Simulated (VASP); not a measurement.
# Fe in VASP: a series of runs, part 2 of 2

VASP 6.6.1.

## (4) Relaxation of the atoms, PBE, collinear spin, ferromagnetic start

INCAR

```
PREC = Accurate
ENCUT = 520
EDIFF = 1E-7
ISMEAR = -1
SIGMA = 0.05
LREAL = False
LASPH = True
NELM = 150
ALGO = Normal
ISIF = 2
LWAVE = False
LCHARG = False
ISPIN = 2
MAGMOM = 2.8
LORBIT = 11
LMAXMIX = 4
GGA = PE
IBRION = 2
NSW = 60
EDIFFG = -0.05
```

KPOINTS

```
regular mesh
0
Gamma
  12 12 1
```

POSCAR

```
Fe
1.0
    2.5200000000      0.0000000000      0.0000000000
   -1.2600000000      2.1823840000      0.0000000000
    0.0000000000      0.0000000000     14.0000000000
Fe
1
Direct
    0.0000000000      0.0000000000      0.5000000000
```

Potentials or basis: VASP PAW PBE potentials, release 64 (Fe).

Launch:

```
$ cat potpaw_PBE.64/Fe/POTCAR > POTCAR
$ mpirun -np 1 vasp_std > vasp.out
```

OUTCAR:

```text
PREC = Accurate
   ENCUT = 520
   EDIFF = 1E-7
   ISMEAR = -1
   LREAL = False
   LASPH = True
   NELM = 150
   ISIF = 2
   ISPIN = 2
   LORBIT = 11
   GGA = PE
   IBRION = 2
   NSW = 60
   EDIFFG = -0.05

 ion  position               nearest neighbor table
   1  0.000  0.000  0.500-

  LATTYP: Found a hexagonal cell.
 ALAT       =     2.5200000000
 C/A-ratio  =     5.5555555556

  Lattice vectors:

 A1 = (   2.5200000000,   0.0000000000,   0.0000000000)
 A2 = (  -1.2600000000,   2.1823840000,   0.0000000000)
 A3 = (   0.0000000000,   0.0000000000,  14.0000000000)

Analysis of symmetry for initial positions (statically):
=====================================================================
 Subroutine PRICEL returns:
 Original cell was already a primitive cell.

 Routine SETGRP: Setting up the symmetry group for a
 hexagonal supercell.

 Subroutine GETGRP returns: Found 24 space group operations
 (whereof 24 operations were pure point group operations)
 out of a pool of 24 trial point group operations.

The static configuration has the point symmetry D_6h.

Analysis of symmetry for dynamics (positions and initial velocities):
=====================================================================
 Subroutine PRICEL returns:
 Original cell was already a primitive cell.

 Routine SETGRP: Setting up the symmetry group for a
 hexagonal supercell.

 Subroutine GETGRP returns: Found 24 space group operations
 (whereof 24 operations were pure point group operations)
 out of a pool of 24 trial point group operations.

The dynamic configuration has the point symmetry D_6h.

Analysis of structural, dynamic, and magnetic symmetry:
=====================================================================
 Subroutine PRICEL returns:
 Original cell was already a primitive cell.

 Routine SETGRP: Setting up the symmetry group for a
 hexagonal supercell.

 Subroutine GETGRP returns: Found 24 space group operations
 (whereof 24 operations were pure point group operations)
 out of a pool of 24 trial point group operations.

The overall configuration has the point symmetry D_6h.

 Subroutine INISYM returns: Found 24 space group operations
 (whereof 24 operations are pure point group operations),
 and found     1 'primitive' translations

----------------------------------------------------------------------------------------

                                     Primitive cell

  volume of cell :      76.9945

  direct lattice vectors                    reciprocal lattice vectors
     2.520000000  0.000000000  0.000000000     0.396825397  0.229107252  0.000000000
    -1.260000000  2.182384000  0.000000000     0.000000000  0.458214503  0.000000000
     0.000000000  0.000000000 14.000000000     0.000000000  0.000000000  0.071428571

  length of vectors
     2.520000000  2.519999985 14.000000000     0.458214500  0.458214503  0.071428571

  position of ions in fractional coordinates (direct lattice)
     0.000000000  0.000000000  0.500000000

  ion indices of the primitive-cell ions
   primitive index   ion index
                 1           1

----------------------------------------------------------------------------------------

 KPOINTS: regular mesh

Automatic generation of k-mesh.
 Grid dimensions read from file:
 generate k-points for:   12   12    1

[... 60 lines left out ...]
   NSW    =     60    number of steps for IOM
   IBRION =      2    ionic relax: 0-MD 1-quasi-New 2-CG
   NFREE  =      1    steps in history (QN), initial steepest desc. (CG)
   ISIF   =      2    stress and relaxation
   ISYM   =      2    0-nonsym 1-usesym 2-fastsym
   POTIM  = 0.5000    time-step for ionic-motion
   TEBEG  =    0.0;   TEEND  =   0.0 temperature during run
   PSTRESS=    0.0 pullay stress
   NELECT =       8.0000    total number of electrons
   NUPDOWN=      -1.0000    fix difference up-down
   EMIN   =  10.00;   EMAX   =-10.00  energy-range for DOS
   EFERMI =   0.00;   METHOD = LEGACY
   ISMEAR =    -1;   SIGMA  =   0.05  broadening in eV -4-tet -1-fermi 0-gaus
   EFERMI_NEDOS =   21; number of points for ismear=-14 and -15
   IALGO  =     38    algorithm
   IMIX   =      4    mixing-type and parameters
     AMIX     =   0.40;   BMIX     =  1.00
     AMIX_MAG =   1.60;   BMIX_MAG =  1.00
  volume/ion in A,a.u.               =      76.99       519.58
  Fermi-wavevector in a.u.,A,eV,Ry     =   0.769635  1.454400  8.059252  0.592338
  Thomas-Fermi vector in A             =   1.870666
   LORBIT       =     11    0 simple, 1 ext, 2 COOP (PROOUT), +10 PAW based schemes
   GGA     = PE    functional components
   LHFCALC =     F    Hartree Fock is set to
   AEXX    =    0.0000 exact exchange contribution
   IVDW    =     0    specifies the selected vdW correction
   LEPSILON=     F    determine dielectric tensor
   LRPA    =     F    only Hartree local field effects (RPA)
 conjugate gradient relaxation of ions
 spin polarized calculation
  energy-cutoff  :      520.00
  volume of cell :       76.99
 maximum number of plane-waves:      2093
 NGX is ok and might be reduce to    20
   NGX =  9   NGY =  9   NGZ = 53

 number of electron       8.0000001 magnetization       2.8494499

 Free energy of the ion-electron system (eV)
  ---------------------------------------------------
  ext. energy  EPLUGINS =         0.00000000
  ---------------------------------------------------
  free energy    TOTEN  =        -6.67476052 eV

  energy without entropy =       -6.66466897  energy(sigma->0) =       -6.66971475

 E-fermi :  -2.8716     XC(G=0):  -3.3276

 val. band max:       -2.8825064832   @ k =   0.0833   0.0833   0.0000
 cond. band min:      -2.8469015476   @ k =   0.3333   0.0000   0.0000
 fundamental gap:      0.0356049357
 Fermi energy:        -2.8715697710

 spin component 1

 k-point     1 :       0.0000    0.0000    0.0000
  band No.  band energies     occupation
      1      -8.7569      1.00000
      2      -5.8116      1.00000
      3      -5.0588      1.00000
      4      -5.0588      1.00000
      5      -4.0616      1.00000
      6      -4.0616      1.00000
      7      -2.8004      0.19402
      8       1.2190      0.00000
      9       2.2485      0.00000
[... 205 lines left out ...]
 k-point    19 :       0.3333    0.3333    0.0000
  band No.  band energies     occupation
      1      -5.4202      1.00000
      2      -5.4202      1.00000
      3      -5.3862      1.00000
      4      -5.3862      1.00000
      5      -4.8468      1.00000
      6       3.8709      0.00000
      7       3.8709      0.00000
      8       5.4251      0.00000
      9       7.3609      0.00000
 Fermi energy:        -2.8715697710

 spin component 2

 k-point     1 :       0.0000    0.0000    0.0000
  band No.  band energies     occupation
      1      -8.1305      1.00000
      2      -3.1684      0.99736
      3      -2.5765      0.00273
      4      -2.5765      0.00273
      5      -2.5057      0.00066
      6      -1.2119      0.00000
      7      -1.2119      0.00000
      8       1.2452      0.00000
      9       2.1499      0.00000
[... 205 lines left out ...]
 k-point    19 :       0.3333    0.3333    0.0000
  band No.  band energies     occupation
      1      -3.4436      0.99999
      2      -3.4436      0.99999
      3      -2.9882      0.91159
      4      -2.9882      0.91159
      5      -1.4435      0.00000
      6       4.8689      0.00000
      7       4.8689      0.00000
      8       6.6372      0.00000
      9       8.3667      0.00000

------------------------ aborting loop because EDIFF is reached ----------------------------------------

  FORCE on cell =-STRESS in cart. coord.  units (eV):
  Direction    XX          YY          ZZ          XY          YZ          ZX
  --------------------------------------------------------------------------------------
  -------------------------------------------------------------------------------------
  Total       -1.3332461     -1.3332461      0.0001218      0.0000000     -0.0000000      0.0000000
  in kB      -27.7434940    -27.7434935      0.0025345      0.0000000     -0.0000000      0.0000000
  external PRESSURE =     -18.4948177 kB  Pullay stress =       0.0000000 kB

 VOLUME and BASIS-vectors are now :
 -----------------------------------------------------------------------------
  energy-cutoff  :      520.00
  volume of cell :       76.99
      direct lattice vectors                 reciprocal lattice vectors
     2.520000000  0.000000000  0.000000000     0.396825397  0.229107252  0.000000000
    -1.260000000  2.182384000  0.000000000     0.000000000  0.458214503  0.000000000
     0.000000000  0.000000000 14.000000000     0.000000000  0.000000000  0.071428571

 POSITION                                       TOTAL-FORCE (eV/Angst)
 -----------------------------------------------------------------------------------
      0.00000      0.00000      7.00000         0.000000      0.000000      0.000000
 -----------------------------------------------------------------------------------
    total drift:                                0.000000      0.000000      0.000000

  FREE ENERGIE OF THE ION-ELECTRON SYSTEM (eV)
  ---------------------------------------------------
  free  energy   TOTEN  =        -6.6747605244 eV

  energy  without entropy=       -6.6646689725  energy(sigma->0) =       -6.66971475

 reached required accuracy - stopping structural energy minimisation

 total charge

# of ion       s       p       d       tot
------------------------------------------
    1        0.478   0.295   6.152   6.925

 magnetization (x)

# of ion       s       p       d       tot
------------------------------------------
    1        0.014  -0.005   2.790   2.799
```

OSZICAR:

```text
N       E                     dE             d eps       ncg     rms          rms(c)
DAV:   1     0.350763826818E+02    0.35076E+02   -0.28472E+03   684   0.645E+02
DAV:   2    -0.642952121197E+01   -0.41506E+02   -0.39038E+02   776   0.142E+02
[... 16 lines left out ...]
DAV:  19    -0.667470161801E+01   -0.56393E-04   -0.33427E-06   736   0.984E-03    0.284E-03
DAV:  20    -0.667474485445E+01   -0.43236E-04   -0.38186E-06   698   0.841E-03    0.872E-04
DAV:  21    -0.667475208167E+01   -0.72272E-05   -0.65646E-07   725   0.309E-03    0.565E-04
DAV:  22    -0.667475929323E+01   -0.72116E-05   -0.68223E-07   709   0.215E-03    0.256E-04
DAV:  23    -0.667476046587E+01   -0.11726E-05   -0.69712E-08   745   0.794E-04    0.104E-04
DAV:  24    -0.667476052438E+01   -0.58508E-07   -0.12964E-09   758   0.247E-04
   1 F= -.66747605E+01 E0= -.66697147E+01  d E =-.667476E+01  mag=     2.8495
```

Run time: 81 s. Hardware: 1 thread of Intel Xeon Platinum 8488C (Sapphire Rapids), shared host; peak memory 0.22 GiB.

What came out:

```yaml
Free_energy: -6.6748 eV
Net_moment: 2.85 μB per cell
Site_moments: Fe +2.80 μB
Valence_electrons_inside_the_program's_atomic_spheres: Fe 6.92
```

Final structure:
```
Fe
1.0
     2.52000    0.00000    0.00000
    -1.26000    2.18238    0.00000
     0.00000    0.00000   14.00000
Fe
1
Direct
  0.00000 0.00000 0.50000
```

Levels at points of the mesh, in eV from the Fermi level:
Spin up:
```csv
k point,band 3,band 4,band 5,band 6,band 7,band 8
"(0.00, 0.00, 0.00)",-2.19,-2.19,-1.19,-1.19,0.07,4.09
"(0.50, 0.00, 0.00)",-1.96,-1.54,-0.23,2.01,6.26,7.72
```
Spin down:
```tsv
k point	band 1	band 2	band 3	band 4	band 5	band 6	band 7
(0.00, 0.00, 0.00)	-5.26	-0.30	0.30	0.30	0.37	1.66	1.66
(0.50, 0.00, 0.00)	-2.21	-1.02	1.24	1.32	2.26	2.57	7.68
```

Caveat: the relaxation stopped at its first step, so nothing moved.

## (5) The runs side by side

| task | cell | k mesh | gap on the mesh (eV) | moment (μB) |
| --- | --- | --- | --- | --- |
| single point | as given | 12 × 12 × 1 | none | 2.85 |
| single point | as given | 16 × 16 × 1 | none | 2.97 |
| relaxation of the atoms | atoms relaxed | 12 × 12 × 1 | none | 2.85 |

Alike in all rows: level PBE; potentials or basis VASP PAW PBE potentials, release 64 (Fe); spin collinear, ferromagnetic start; cutoff (eV) 520; smearing fermi-dirac 0.05 eV.

Caveats: the relaxation stopped at its first step, so nothing moved (some runs).

Total energies depend on the potentials used, so only differences within one code and one set of settings carry meaning.
